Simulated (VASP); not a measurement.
# MoSeS in VASP: single point with PBEsol+D3(BJ)

Aim: the single point of MoSeS with PBEsol+D3(BJ).

All numbers are computed with VASP 6.6.1; they aren't measurements. Logs are shortened: lines on timing, memory, paths and dates and some standing lists are left out, and cuts for length are marked.

## (1) The slab as given

The cell holds a slab with vacuum, 3 atoms: a = 3.150 Å, b = 3.150 Å, c = 24.540 Å, α = 90.00°, β = 90.00°, γ = 120.00°.

The cell was built by a generator and needn't be a form met in nature.

## (2) Single point, PBEsol+D3(BJ)

Contents of INCAR:

```
SYSTEM = MoSeS
PREC     = Accurate       ! precision mode
ENCUT    = 520            ! plane-wave cutoff, eV
EDIFF    = 1E-6           ! SCF threshold, eV
ISMEAR   = 0              ! smearing method
SIGMA    = 0.04           ! smearing width, eV
LREAL    = .FALSE.        ! projectors in reciprocal space
LASPH    = .TRUE.         ! aspherical terms in the spheres
NELM     = 100            ! most SCF steps
ALGO     = Normal         ! electronic algorithm
ISIF     = 2              ! what is computed and relaxed
LWAVE    = .FALSE.        ! write WAVECAR
LCHARG   = .TRUE.         ! write CHGCAR
LDIPOL   = .TRUE.       
IDIPOL   = 3            
DIPOL    = 0.5 0.5 0.624
GGA      = PS             ! functional
IVDW     = 12             ! dispersion correction
LELF     = .TRUE.         ! ELF
LVHAR    = .TRUE.       
LVACPOTAV= .TRUE.       
NBANDS   = 20             ! bands
```

Contents of KPOINTS:

```
Automatic mesh
0
G
  12 12 1
  0 0 0
```

Contents of POSCAR:

```
MoSeS
1.0
    3.1496203250      0.0000000000      0.0000000000
   -1.5748101625      2.7276512137      0.0000000000
    0.0000000000      0.0000000000     24.5400000000
Se Mo S
1 1 1
Direct
    0.0000000000      0.0000000000      0.5569103217
    0.3333333333      0.6666666667      0.6265571082
    0.0000000000      0.0000000000      0.6893389144
```

Potentials or basis: VASP PAW PBE potentials, release 64 (Se, Mo_sv, S).

On the command line:

```console
$ cat potpaw_PBE.64/Se/POTCAR potpaw_PBE.64/Mo_sv/POTCAR potpaw_PBE.64/S/POTCAR > POTCAR
$ mpirun -np 1 vasp_std > vasp.out
```

OUTCAR:

```text
SYSTEM = MoSeS
   PREC = Accurate
   ENCUT = 520
   EDIFF = 1E-6
   ISMEAR = 0
   LREAL = .FALSE.
   LASPH = .TRUE.
   NELM = 100
   ISIF = 2
   GGA = PS
   IVDW = 12
 IVDW          = 12

 ion  position               nearest neighbor table
   1  0.000  0.000  0.557-   2 2.50   2 2.50   2 2.50
   2  0.333  0.667  0.627-   3 2.38   3 2.38   3 2.38   1 2.50   1 2.50   1 2.50
   3  0.000  0.000  0.689-   2 2.38   2 2.38   2 2.38

  LATTYP: Found a hexagonal cell.
 ALAT       =     3.1496203250
 C/A-ratio  =     7.7914153034

  Lattice vectors:

 A1 = (   3.1496203250,   0.0000000000,   0.0000000000)
 A2 = (  -1.5748101625,   2.7276512137,   0.0000000000)
 A3 = (   0.0000000000,   0.0000000000,  24.5400000000)

Analysis of symmetry for initial positions (statically):
=====================================================================
 Subroutine PRICEL returns:
 Original cell was already a primitive cell.

 Routine SETGRP: Setting up the symmetry group for a
 hexagonal supercell.

 Subroutine GETGRP returns: Found  6 space group operations
 (whereof  6 operations were pure point group operations)
 out of a pool of 24 trial point group operations.

The static configuration has the point symmetry C_3v.

Analysis of symmetry for dynamics (positions and initial velocities):
=====================================================================
 Subroutine PRICEL returns:
 Original cell was already a primitive cell.

 Routine SETGRP: Setting up the symmetry group for a
 hexagonal supercell.

 Subroutine GETGRP returns: Found  6 space group operations
 (whereof  6 operations were pure point group operations)
 out of a pool of 24 trial point group operations.

The dynamic configuration has the point symmetry C_3v.

 Subroutine INISYM returns: Found  6 space group operations
 (whereof  6 operations are pure point group operations),
 and found     1 'primitive' translations

----------------------------------------------------------------------------------------

                                     Primitive cell

  volume of cell :     210.8248

  direct lattice vectors                    reciprocal lattice vectors
     3.149620325  0.000000000  0.000000000     0.317498586  0.183307894  0.000000000
    -1.574810162  2.727651214  0.000000000     0.000000000  0.366615788  0.000000000
     0.000000000  0.000000000 24.540000000     0.000000000  0.000000000  0.040749796

  length of vectors
     3.149620325  3.149620325 24.540000000     0.366615788  0.366615788  0.040749796

  position of ions in fractional coordinates (direct lattice)
     0.000000000  0.000000000  0.556910322
     0.333333333  0.666666667  0.626557108
     0.000000000  0.000000000  0.689338914

  ion indices of the primitive-cell ions
   primitive index   ion index
                 1           1
                 2           2
                 3           3

----------------------------------------------------------------------------------------

 KPOINTS: Automatic mesh

Automatic generation of k-mesh.
 Grid dimensions read from file:
 generate k-points for:   12   12    1

 Generating k-lattice:

  Cartesian coordinates                     Fractional coordinates (reciprocal lattice)
     0.026458216  0.015275658  0.000000000     0.083333333 -0.000000000  0.000000000
     0.000000000  0.030551316  0.000000000     0.000000000  0.083333333  0.000000000
     0.000000000  0.000000000  0.040749796     0.000000000  0.000000000  1.000000000

  Length of vectors
     0.030551316  0.030551316  0.040749796

  Shift w.r.t. Gamma in fractional coordinates (k-lattice)
     0.000000000  0.000000000  0.000000000

 Subroutine IBZKPT returns following result:
 ===========================================

 Found     19 irreducible k-points:

 Following reciprocal coordinates:
            Coordinates               Weight
  0.000000  0.000000  0.000000      1.000000
  0.083333  0.000000  0.000000      6.000000
  0.166667  0.000000  0.000000      6.000000
  0.250000  0.000000  0.000000      6.000000
  0.333333  0.000000  0.000000      6.000000
  0.416667  0.000000  0.000000      6.000000
[... 11 lines left out ...]
  0.333333  0.250000  0.000000     12.000000
  0.333333  0.333333  0.000000      2.000000
   k-points           NKPTS =     19   k-points in BZ     NKDIM =     19   number of bands    NBANDS=     20
   number of dos      NEDOS =    301   number of ions     NIONS =      3
   total plane-waves  NPLWV = 110592
   dimension x,y,z NGX =    24 NGY =   24 NGZ =  192
   dimension x,y,z NGXF=    48 NGYF=   48 NGZF=  384
   ions per type =               1   1   1
   NGX,Y,Z   is equivalent  to a cutoff of  12.67, 12.67, 13.01 a.u.
   NGXF,Y,Z  is equivalent  to a cutoff of  25.34, 25.34, 26.01 a.u.
 SYSTEM =  MoSeS
   PREC   = accura    normal or accurate (medium, high low for compatibility)
   ISTART =      0    job   : 0-new  1-cont  2-samecut
   ICHARG =      2    charge: 1-file 2-atom 10-const
   ISPIN  =      1    spin polarized calculation?
   LNONCOLLINEAR =      F non collinear calculations
   LSORBIT =      F    spin-orbit coupling
   LASPH  =      T    aspherical Exc in radial PAW
   ENCUT  =  520.0 eV  38.22 Ry    6.18 a.u.   5.86  5.86 45.63*2*pi/ulx,y,z
   NELM   =    100;   NELMIN=  2; NELMDL= -5     # of ELM steps
   EDIFF  = 0.1E-05   stopping-criterion for ELM
   LREAL  =      F    real-space projection
   EDIFFG = 0.1E-04   stopping-criterion for IOM
   NSW    =      0    number of steps for IOM
   IBRION =     -1    ionic relax: 0-MD 1-quasi-New 2-CG
   NFREE  =      0    steps in history (QN), initial steepest desc. (CG)
   ISIF   =      2    stress and relaxation
   ISYM   =      2    0-nonsym 1-usesym 2-fastsym
   POTIM  = 0.5000    time-step for ionic-motion
   TEBEG  =    0.0;   TEEND  =   0.0 temperature during run
   PSTRESS=    0.0 pullay stress
   NELECT =      26.0000    total number of electrons
   NUPDOWN=      -1.0000    fix difference up-down
   EMIN   =  10.00;   EMAX   =-10.00  energy-range for DOS
   EFERMI =   0.00;   METHOD = LEGACY
   ISMEAR =     0;   SIGMA  =   0.04  broadening in eV -4-tet -1-fermi 0-gaus
   EFERMI_NEDOS =   21; number of points for ismear=-14 and -15
   IALGO  =     38    algorithm
   IMIX   =      4    mixing-type and parameters
     AMIX     =   0.40;   BMIX     =  1.00
     AMIX_MAG =   1.60;   BMIX_MAG =  1.00
  volume/ion in A,a.u.               =      70.27       474.24
  Fermi-wavevector in a.u.,A,eV,Ry     =   0.814877  1.539894  9.034603  0.664025
  Thomas-Fermi vector in A             =   1.924863
   LORBIT       =      0    0 simple, 1 ext, 2 COOP (PROOUT), +10 PAW based schemes
   GGA     = PS    functional components
   LHFCALC =     F    Hartree Fock is set to
   AEXX    =    0.0000 exact exchange contribution
   IVDW    =    12    specifies the selected vdW correction
   LEPSILON=     F    determine dielectric tensor
   LRPA    =     F    only Hartree local field effects (RPA)
 non-spin polarized calculation
 Gauss-broadening in eV      SIGMA  =   0.04
  energy-cutoff  :      520.00
  volume of cell :      210.82
 maximum number of plane-waves:      5700
 NGX is ok and might be reduce to    24
   NGX = 11   NGY = 11   NGZ = 91

 dipolmoment           0.000000      0.000000     -0.000020 electrons x Angstroem

 number of electron      26.0000001 magnetization

 dipolmoment           0.000000      0.000000      0.033746 electrons x Angstroem

 Free energy of the ion-electron system (eV)
  ---------------------------------------------------
  ext. energy  EPLUGINS =         0.00000000
  ---------------------------------------------------
  free energy    TOTEN  =       -22.45443729 eV

  energy without entropy =      -22.45443729  energy(sigma->0) =      -22.45443729

 E-fermi :  -2.1998     XC(G=0):  -3.2907

 val. band max:       -2.3856363641   @ k =   0.3333   0.3333   0.0000
 cond. band min:      -0.6973622996   @ k =   0.1667   0.1667   0.0000
 fundamental gap:      1.6882740646
 Fermi energy:        -2.1997802383

 k-point     1 :       0.0000    0.0000    0.0000
  band No.  band energies     occupation
      1     -63.0062      2.00000
      2     -37.2616      2.00000
      3     -36.9521      2.00000
      4     -36.9521      2.00000
      5     -16.9513      2.00000
      6     -15.5647      2.00000
[... 12 lines left out ...]
     19       3.2249      0.00000
     20       3.2456      0.00000

 k-point     2 :       0.0833    0.0000    0.0000
  band No.  band energies     occupation
      1     -63.0033      2.00000
      2     -37.2557      2.00000
      3     -36.9810      2.00000
      4     -36.9586      2.00000
      5     -16.8397      2.00000
      6     -15.5077      2.00000
[... 12 lines left out ...]
     19       3.3666      0.00000
     20       3.4180      0.00000

 k-point     3 :       0.1667    0.0000    0.0000
  band No.  band energies     occupation
      1     -62.9952      2.00000
      2     -37.2396      2.00000
      3     -37.0594      2.00000
      4     -36.9764      2.00000
      5     -16.5195      2.00000
      6     -15.3450      2.00000
[... 12 lines left out ...]
     19       3.7824      0.00000
     20       3.8370      0.00000

 k-point     4 :       0.2500    0.0000    0.0000
  band No.  band energies     occupation
      1     -62.9843      2.00000
      2     -37.2175      2.00000
      3     -37.1649      2.00000
      4     -37.0007      2.00000
      5     -16.0369      2.00000
      6     -15.1030      2.00000
[... 314 lines left out ...]
 k-point    18 :       0.3333    0.2500    0.0000
  band No.  band energies     occupation
      1     -62.9582      2.00000
      2     -37.2990      2.00000
      3     -37.1709      2.00000
      4     -37.1649      2.00000
      5     -14.6008      2.00000
      6     -14.3329      2.00000
[... 12 lines left out ...]
     19       5.6486      0.00000
     20       6.7128      0.00000

 k-point    19 :       0.3333    0.3333    0.0000
  band No.  band energies     occupation
      1     -62.9567      2.00000
      2     -37.2670      2.00000
      3     -37.2204      2.00000
      4     -37.1619      2.00000
      5     -14.5130      2.00000
      6     -14.2673      2.00000
[... 12 lines left out ...]
     19       4.7871      0.00000
     20       7.0809      0.00000

------------------------ aborting loop because EDIFF is reached ----------------------------------------

 Edisp (eV)   -0.82437

 E8    (eV) :    -0.5521

  FORCE on cell =-STRESS in cart. coord.  units (eV):
  Direction    XX          YY          ZZ          XY          YZ          ZX
  --------------------------------------------------------------------------------------
  -------------------------------------------------------------------------------------
  Total       0.85007     0.85007     0.21898    -0.00000     0.00000     0.00000
  in kB       6.46017     6.46017     1.66418    -0.00000     0.00000     0.00000
  external pressure =        4.86 kB  Pullay stress =        0.00 kB

 VOLUME and BASIS-vectors are now :
 -----------------------------------------------------------------------------
  energy-cutoff  :      520.00
  volume of cell :      210.82
      direct lattice vectors                 reciprocal lattice vectors
     3.149620325  0.000000000  0.000000000     0.317498586  0.183307894  0.000000000
    -1.574810162  2.727651214  0.000000000     0.000000000  0.366615788  0.000000000
     0.000000000  0.000000000 24.540000000     0.000000000  0.000000000  0.040749796

 POSITION                                       TOTAL-FORCE (eV/Angst)
 -----------------------------------------------------------------------------------
      0.00000      0.00000     13.66658        -0.000000      0.000000     -0.132083
     -0.00000      1.81843     15.37571        -0.000000     -0.000000      0.124734
      0.00000      0.00000     16.91638         0.000000      0.000000      0.007349
 -----------------------------------------------------------------------------------
    total drift:                                0.000000     -0.000000     -0.000052

  FREE ENERGIE OF THE ION-ELECTRON SYSTEM (eV)
  ---------------------------------------------------
  free  energy   TOTEN  =       -23.2788097197 eV

  energy  without entropy=      -23.2788097197  energy(sigma->0) =      -23.27880972

 vacuum level on the upper side and lower side of the slab         3.575         2.864
```

Wall time 63 s (1 thread of Intel Xeon Platinum 8488C (Sapphire Rapids), shared host); peak memory 0.37 GiB.

Results:

* Free energy: -23.2788 eV
* Largest force: 0.132 eV/Å
* Band gap on the k mesh: 1.69 eV, indirect (least direct gap 1.90 eV)
* Dispersion energy per atom: -0.275 eV
* Ionisation potential of the upper face: 5.96 eV

Forces in eV/Å, atoms in the order of the input:
```
Se   0.000  0.000 -0.132
Mo   0.000  0.000  0.125
S    0.000  0.000  0.007
```

Levels at points of the mesh, in eV from the valence-band top:
| k point | band 10 | band 11 | band 12 | band 13 | band 14 | band 15 | band 16 | band 17 |
| --- | --- | --- | --- | --- | --- | --- | --- | --- |
| (0.00, 0.00, 0.00) | -2.19 | -1.05 | -1.05 | -0.28 | 3.07 | 3.07 | 3.48 | 3.48 |
| (0.50, 0.00, 0.00) | -2.99 | -2.08 | -0.70 | -0.53 | 2.43 | 2.75 | 3.85 | 4.45 |

Caveat: the PAW data sets were made with another functional, which shifts forces and pressure a little. Expect the measured gap to be larger: semilocal functionals such as PBEsol lack the derivative discontinuity.
